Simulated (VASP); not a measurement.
# GaIr (Pm-3m) in VASP: a series of runs

GaIr is run at these levels: PBEsol; tasks: single point, relaxation of cell and atoms.

All numbers are computed with VASP 6.6.1; they aren't measurements. Logs are shortened: lines on timing, memory, paths and dates and some standing lists are left out, and cuts for length are marked.

**1. The cell of the first run**

The structure is cubic, space group Pm-3m (No. 221). The conventional cell has a = 2.952 Å, b = 2.952 Å, c = 2.952 Å, α = 90.00°, β = 90.00°, γ = 90.00°. Within 3.4 Å of Ga (site symmetry m-3m) lie 8 Ir at 2.56 Å and 6 Ga at 2.95 Å. Within 3.4 Å of Ir (site symmetry m-3m) lie 8 Ga at 2.56 Å and 6 Ir at 2.95 Å.

**2. Single point, PBEsol**

INCAR

```
SYSTEM = GaIr
ALGO = Normal
EDIFF = 1E-6
ENCUT = 520
GGA = PS
ISIF = 2
ISMEAR = 1
LASPH = .True.
LCHARG = .False.
LREAL = .False.
LWAVE = .False.
NBANDS = 18
NELM = 100
PREC = Accurate
SIGMA = 0.05
```

KPOINTS

```
k-points
0
Gamma
  8 8 8
  0 0 0
```

POSCAR

```
GaIr
1.0
    2.9521412633      0.0000000000      0.0000000000
    0.0000000000      2.9521412633      0.0000000000
    0.0000000000      0.0000000000      2.9521412633
Ga Ir
1 1
Direct
    0.0000000000      0.0000000000      0.0000000000
    0.5000000000      0.5000000000      0.5000000000
```

Potentials or basis: VASP PAW PBE potentials, release 64 (Ga_d, Ir).

Started as:

```
$ cat potpaw_PBE.64/Ga_d/POTCAR potpaw_PBE.64/Ir/POTCAR > POTCAR
$ mpirun -np 1 vasp_std > vasp.out
```

OUTCAR:

```text
SYSTEM = GaIr
   EDIFF = 1E-6
   ENCUT = 520
   GGA = PS
   ISIF = 2
   ISMEAR = 1
   LASPH = .True.
   LREAL = .False.
   NELM = 100
   PREC = Accurate

 ion  position               nearest neighbor table
   1  0.000  0.000  0.000-   2 2.56   2 2.56   2 2.56   2 2.56   2 2.56   2 2.56   2 2.56   2 2.56

   2  0.500  0.500  0.500-   1 2.56   1 2.56   1 2.56   1 2.56   1 2.56   1 2.56   1 2.56   1 2.56

  LATTYP: Found a simple cubic cell.
 ALAT       =     2.9521412633

  Lattice vectors:

 A1 = (   2.9521412633,   0.0000000000,   0.0000000000)
 A2 = (   0.0000000000,   2.9521412633,   0.0000000000)
 A3 = (   0.0000000000,   0.0000000000,   2.9521412633)

Analysis of symmetry for initial positions (statically):
=====================================================================
 Subroutine PRICEL returns:
 Original cell was already a primitive cell.

 Routine SETGRP: Setting up the symmetry group for a
 simple cubic supercell.

 Subroutine GETGRP returns: Found 48 space group operations
 (whereof 48 operations were pure point group operations)
 out of a pool of 48 trial point group operations.

The static configuration has the point symmetry O_h .

Analysis of symmetry for dynamics (positions and initial velocities):
=====================================================================
 Subroutine PRICEL returns:
 Original cell was already a primitive cell.

 Routine SETGRP: Setting up the symmetry group for a
 simple cubic supercell.

 Subroutine GETGRP returns: Found 48 space group operations
 (whereof 48 operations were pure point group operations)
 out of a pool of 48 trial point group operations.

The dynamic configuration has the point symmetry O_h .

 Subroutine INISYM returns: Found 48 space group operations
 (whereof 48 operations are pure point group operations),
 and found     1 'primitive' translations

----------------------------------------------------------------------------------------

                                     Primitive cell

  volume of cell :      25.7283

  direct lattice vectors                    reciprocal lattice vectors
     2.952141263  0.000000000  0.000000000     0.338737178  0.000000000  0.000000000
     0.000000000  2.952141263  0.000000000     0.000000000  0.338737178  0.000000000
     0.000000000  0.000000000  2.952141263     0.000000000  0.000000000  0.338737178

  length of vectors
     2.952141263  2.952141263  2.952141263     0.338737178  0.338737178  0.338737178

  position of ions in fractional coordinates (direct lattice)
     0.000000000  0.000000000  0.000000000
     0.500000000  0.500000000  0.500000000

  ion indices of the primitive-cell ions
   primitive index   ion index
                 1           1
                 2           2

----------------------------------------------------------------------------------------

 KPOINTS: k-points

Automatic generation of k-mesh.
 Grid dimensions read from file:
 generate k-points for:    8    8    8

 Generating k-lattice:

  Cartesian coordinates                     Fractional coordinates (reciprocal lattice)
     0.042342147  0.000000000  0.000000000     0.125000000  0.000000000  0.000000000
     0.000000000  0.042342147  0.000000000     0.000000000  0.125000000  0.000000000
     0.000000000  0.000000000  0.042342147     0.000000000  0.000000000  0.125000000

  Length of vectors
     0.042342147  0.042342147  0.042342147

  Shift w.r.t. Gamma in fractional coordinates (k-lattice)
     0.000000000  0.000000000  0.000000000

 Subroutine IBZKPT returns following result:
 ===========================================

 Found     35 irreducible k-points:

 Following reciprocal coordinates:
            Coordinates               Weight
  0.000000  0.000000  0.000000      1.000000
  0.125000  0.000000  0.000000      6.000000
  0.250000  0.000000  0.000000      6.000000
  0.375000  0.000000  0.000000      6.000000
  0.500000  0.000000  0.000000      3.000000
  0.125000  0.125000  0.000000     12.000000
[... 16 lines left out ...]
  0.375000  0.375000  0.125000     24.000000
  0.500000  0.375000  0.125000     24.000000
 [... further k-points ...]
   k-points           NKPTS =     35   k-points in BZ     NKDIM =     35   number of bands    NBANDS=     18
   number of dos      NEDOS =    301   number of ions     NIONS =      2
   total plane-waves  NPLWV =  13824
   dimension x,y,z NGX =    24 NGY =   24 NGZ =   24
   dimension x,y,z NGXF=    48 NGYF=   48 NGZF=   48
   ions per type =               1   1
   NGX,Y,Z   is equivalent  to a cutoff of  13.52, 13.52, 13.52 a.u.
   NGXF,Y,Z  is equivalent  to a cutoff of  27.03, 27.03, 27.03 a.u.
 SYSTEM =  GaIr
   PREC   = accura    normal or accurate (medium, high low for compatibility)
   ISTART =      0    job   : 0-new  1-cont  2-samecut
   ICHARG =      2    charge: 1-file 2-atom 10-const
   ISPIN  =      1    spin polarized calculation?
   LNONCOLLINEAR =      F non collinear calculations
   LSORBIT =      F    spin-orbit coupling
   LASPH  =      T    aspherical Exc in radial PAW
   ENCUT  =  520.0 eV  38.22 Ry    6.18 a.u.   5.49  5.49  5.49*2*pi/ulx,y,z
   NELM   =    100;   NELMIN=  2; NELMDL= -5     # of ELM steps
   EDIFF  = 0.1E-05   stopping-criterion for ELM
   LREAL  =      F    real-space projection
   EDIFFG = 0.1E-04   stopping-criterion for IOM
   NSW    =      0    number of steps for IOM
   IBRION =     -1    ionic relax: 0-MD 1-quasi-New 2-CG
   NFREE  =      0    steps in history (QN), initial steepest desc. (CG)
   ISIF   =      2    stress and relaxation
   ISYM   =      2    0-nonsym 1-usesym 2-fastsym
   POTIM  = 0.5000    time-step for ionic-motion
   TEBEG  =    0.0;   TEEND  =   0.0 temperature during run
   PSTRESS=    0.0 pullay stress
   NELECT =      22.0000    total number of electrons
   NUPDOWN=      -1.0000    fix difference up-down
   EMIN   =  10.00;   EMAX   =-10.00  energy-range for DOS
   EFERMI =   0.00;   METHOD = LEGACY
   ISMEAR =     1;   SIGMA  =   0.05  broadening in eV -4-tet -1-fermi 0-gaus
   EFERMI_NEDOS =   21; number of points for ismear=-14 and -15
   IALGO  =     38    algorithm
   IMIX   =      4    mixing-type and parameters
     AMIX     =   0.40;   BMIX     =  1.00
     AMIX_MAG =   1.60;   BMIX_MAG =  1.00
  volume/ion in A,a.u.               =      12.86        86.81
  Fermi-wavevector in a.u.,A,eV,Ry     =   1.553860  2.936370 32.851012  2.414481
  Thomas-Fermi vector in A             =   2.658030
   LORBIT       =      0    0 simple, 1 ext, 2 COOP (PROOUT), +10 PAW based schemes
   GGA     = PS    functional components
   LHFCALC =     F    Hartree Fock is set to
   AEXX    =    0.0000 exact exchange contribution
   IVDW    =     0    specifies the selected vdW correction
   LEPSILON=     F    determine dielectric tensor
   LRPA    =     F    only Hartree local field effects (RPA)
 non-spin polarized calculation
 Methfessel and Paxton  Order N= 1 SIGMA  =   0.05
  energy-cutoff  :      520.00
  volume of cell :       25.73
 maximum number of plane-waves:       739
 NGX is ok and might be reduce to    24
   NGX = 11   NGY = 11   NGZ = 11

 number of electron      21.9999980 magnetization

 Free energy of the ion-electron system (eV)
  ---------------------------------------------------
  ext. energy  EPLUGINS =         0.00000000
  ---------------------------------------------------
  free energy    TOTEN  =       -13.86489141 eV

  energy without entropy =      -13.86419887  energy(sigma->0) =      -13.86466056

 E-fermi :  10.9406     XC(G=0): -13.9667

 val. band max:       10.9160049792   @ k =   0.5000   0.3750   0.0000
 cond. band min:      10.9446400154   @ k =   0.5000   0.3750   0.2500
 fundamental gap:      0.0286350363
 Fermi energy:        10.9406301606

 k-point     1 :       0.0000    0.0000    0.0000
  band No.  band energies     occupation
      1      -4.9064      2.00000
      2      -4.9064      2.00000
      3      -4.5852      2.00000
      4      -4.5852      2.00000
      5      -4.5852      2.00000
      6      -2.8132      2.00000
[... 10 lines left out ...]
     17      23.8627      0.00000
     18      29.1981      0.00000

 k-point     2 :       0.1250    0.0000    0.0000
  band No.  band energies     occupation
      1      -4.8927      2.00000
      2      -4.8622      2.00000
      3      -4.5935      2.00000
      4      -4.5935      2.00000
      5      -4.5792      2.00000
      6      -2.4825      2.00000
[... 10 lines left out ...]
     17      25.1423      0.00000
     18      29.3585      0.00000

 k-point     3 :       0.2500    0.0000    0.0000
  band No.  band energies     occupation
      1      -4.8595      2.00000
      2      -4.7578      2.00000
      3      -4.6133      2.00000
      4      -4.6133      2.00000
      5      -4.5647      2.00000
      6      -1.5224      2.00000
[... 10 lines left out ...]
     17      28.2351      0.00000
     18      28.2837      0.00000

 k-point     4 :       0.3750    0.0000    0.0000
  band No.  band energies     occupation
      1      -4.8263      2.00000
      2      -4.6561      2.00000
      3      -4.6327      2.00000
      4      -4.6327      2.00000
      5      -4.5501      2.00000
      6      -0.0279      2.00000
[... 375 lines left out ...]
      4      -4.6519      2.00000
      5      -4.5188      2.00000
      6       2.0207      2.00000
[... 10 lines left out ...]
     17      23.7943      0.00000
     18      27.5875      0.00000

 k-point    23 :       0.3750    0.3750    0.1250
  band No.  band energies     occupation
      1      -4.8411      2.00000
      2      -4.7144      2.00000
      3      -4.7092      2.00000
      4      -4.6875      2.00000
      5      -4.4724      2.00000
      6       1.7194      2.00000
[... 10 lines left out ...]
     17      23.9463      0.00000
     18      26.6041      0.00000

 k-point    24 :       0.5000    0.3750    0.1250
  band No.  band energies     occupation
      1      -4.8698      2.00000
      2      -4.7180      2.00000
      3      -4.7132      2.00000
      4      -4.7049      2.00000
      5      -4.4345      2.00000
      6       1.9774      2.00000
[... 10 lines left out ...]
     17      23.2073      0.00000
     18      27.9023      0.00000

 [... further k-points ...]

------------------------ aborting loop because EDIFF is reached ----------------------------------------

  FORCE on cell =-STRESS in cart. coord.  units (eV):
  Direction    XX          YY          ZZ          XY          YZ          ZX
  --------------------------------------------------------------------------------------
  -------------------------------------------------------------------------------------
  Total        3.3669252      3.3669252      3.3669252      0.0000000      0.0000000     -0.0000000
  in kB      209.6682363    209.6682363    209.6682363      0.0000000      0.0000000     -0.0000000
  external PRESSURE =     209.6682363 kB  Pullay stress =       0.0000000 kB

 VOLUME and BASIS-vectors are now :
 -----------------------------------------------------------------------------
  energy-cutoff  :      520.00
  volume of cell :       25.73
      direct lattice vectors                 reciprocal lattice vectors
     2.952141263  0.000000000  0.000000000     0.338737178  0.000000000  0.000000000
     0.000000000  2.952141263  0.000000000     0.000000000  0.338737178  0.000000000
     0.000000000  0.000000000  2.952141263     0.000000000  0.000000000  0.338737178

 POSITION                                       TOTAL-FORCE (eV/Angst)
 -----------------------------------------------------------------------------------
      0.00000      0.00000      0.00000         0.000000      0.000000      0.000000
      1.47607      1.47607      1.47607         0.000000      0.000000      0.000000
 -----------------------------------------------------------------------------------
    total drift:                                0.000000      0.000000     -0.000000

  FREE ENERGIE OF THE ION-ELECTRON SYSTEM (eV)
  ---------------------------------------------------
  free  energy   TOTEN  =       -13.8648914107 eV

  energy  without entropy=      -13.8641988669  energy(sigma->0) =      -13.86466056
```

It took 19 s on 1 thread of Intel Xeon 8259CL, shared host; peak memory 0.15 GiB.

What came out:

- Free energy: -13.8649 eV
- Pressure: 21.0 GPa
- Band gap on the k mesh: zero (bands 11 and 12 overlap by 0.73 eV)

Caveat: the cell stands under pressure; the PAW data sets were made with another functional, which shifts forces and pressure a little; spin-orbit coupling is left out, which moves the levels of the heavy elements.

(Part 1 of 2 ends here.)
